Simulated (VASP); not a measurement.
A run of VASP 6.6.1:

INCAR

```
ALGO = Normal
EDIFF = 1E-6
EDIFFG = -0.01
ENCUT = 520
GGA = PE
IBRION = 2
ISIF = 3
ISMEAR = 0
KPAR = 4
LASPH = T
LCHARG = F
LREAL = F
LWAVE = F
NELM = 120
NSW = 90
PREC = Accurate
SIGMA = 0.1
```

File KPOINTS:

```
k-points
0
Gamma
  12 12 8
```

The input POSCAR:

```
TiSn
1.0
    2.4111524900     -2.0166029600      0.0000000000
    2.4111524900      2.0166029600      0.0000000000
   -0.3775603300      0.0000000000      4.0909211300
Ti Sn
1 1
Direct
    0.5000000000      0.5000000000      0.0000000000
    0.0000000000      0.0000000000      0.5000000000
```

Potentials or basis: VASP PAW PBE potentials, release 64 (Ti_sv, Sn_d).

Run with:

```console
$ cat potpaw_PBE.64/Ti_sv/POTCAR potpaw_PBE.64/Sn_d/POTCAR > POTCAR
$ mpirun -np 4 vasp_std > vasp.out
```

Hardware: 4 MPI ranks on AMD EPYC 9R45 (Zen 5) (shared host).

Q: How long does it take, and how much memory?

A: Run time: 89 s on 4 MPI ranks on AMD EPYC 9R45 (Zen 5) (shared host), peak memory 0.32 GiB a rank. Counts: scf iterations 51, k points 320, ion steps 7.
